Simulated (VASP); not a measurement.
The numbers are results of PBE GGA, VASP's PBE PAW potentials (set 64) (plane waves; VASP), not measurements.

Input for VASP

KPOINTS:
```
Automatic mesh
0
Gamma
12 12 12
0 0 0
```

POSCAR:
```
ZrN
1
    0.0000000000     2.2900000000     2.2900000000
    2.2900000000     0.0000000000     2.2900000000
    2.2900000000     2.2900000000     0.0000000000
Zr N
1 1
Direct
  0.0000000000   0.0000000000   0.0000000000
  0.5000000000   0.5000000000   0.5000000000
```

**INCAR**
```
SYSTEM=ZrN
PREC=Accurate; ENCUT=520; LREAL=F
LASPH=T
EDIFF=1E-6; NELM=100; ALGO=Normal
LMAXMIX=4
ISMEAR=1; SIGMA=0.1
GGA=PE
ISIF=2
LWAVE=F; LCHARG=F
```

POTCAR, in this order: Zr_sv N (PBE.64 set). Program: vasp_std.

The run wrote:

OSZICAR:
```
       N       E                     dE             d eps       ncg     rms          rms(c)
DAV:   1     0.133060719104E+03    0.13306E+03   -0.95782E+03  1728   0.141E+03
DAV:   2    -0.168527473069E+02   -0.14991E+03   -0.14189E+03  2068   0.373E+02
DAV:   3    -0.235521468422E+02   -0.66994E+01   -0.65504E+01  2384   0.767E+01
DAV:   4    -0.238330277239E+02   -0.28088E+00   -0.27876E+00  2364   0.140E+01
DAV:   5    -0.238377999538E+02   -0.47722E-02   -0.47717E-02  2340   0.171E+00    0.223E+01
DAV:   6    -0.204626585904E+02    0.33751E+01   -0.17615E+01  2108   0.338E+01    0.932E+00
DAV:   7    -0.203969803557E+02    0.65678E-01   -0.11624E+00  2244   0.863E+00    0.640E+00
DAV:   8    -0.203843826023E+02    0.12598E-01   -0.22839E-01  2020   0.427E+00    0.103E+00
DAV:   9    -0.203761908049E+02    0.81918E-02   -0.66822E-02  2216   0.165E+00    0.431E-01
DAV:  10    -0.203758364546E+02    0.35435E-03   -0.44431E-03  1964   0.749E-01    0.211E-01
DAV:  11    -0.203758239574E+02    0.12497E-04   -0.33551E-04  2036   0.205E-01    0.355E-02
DAV:  12    -0.203758200683E+02    0.38892E-05   -0.59021E-06  2300   0.270E-02    0.621E-03
DAV:  13    -0.203758202173E+02   -0.14905E-06   -0.29424E-07  1176   0.581E-03
   1 F= -.20375820E+02 E0= -.20376073E+02  d E =0.759846E-03
```

**OUTCAR**
```
------------------------ aborting loop because EDIFF is reached ----------------------------------------
  FORCE on cell =-STRESS in cart. coord.  units (eV):
  Direction    XX          YY          ZZ          XY          YZ          ZX
  --------------------------------------------------------------------------------------
  Total        0.3935237      0.3935237      0.3935237      0.0000000      0.0000000      0.0000000
  in kB       26.2509532     26.2509532     26.2509532      0.0000000      0.0000000      0.0000000
  external PRESSURE =      26.2509532 kB  Pullay stress =       0.0000000 kB
  volume of cell :       24.02
      direct lattice vectors                 reciprocal lattice vectors
     0.000000000  2.290000000  2.290000000    -0.218340611  0.218340611  0.218340611
     2.290000000  0.000000000  2.290000000     0.218340611 -0.218340611  0.218340611
     2.290000000  2.290000000  0.000000000     0.218340611  0.218340611 -0.218340611
  FREE ENERGIE OF THE ION-ELECTRON SYSTEM (eV)
  ---------------------------------------------------
  free  energy   TOTEN  =       -20.3758202173 eV

  energy  without entropy=      -20.3765800634  energy(sigma->0) =      -20.37607350
```
(Selected blocks of OUTCAR.)

The compound is ZrN in the rock salt structure. The cell was not relaxed at this level. The electron count is odd and the run is not spin-polarised, which forces a metal.
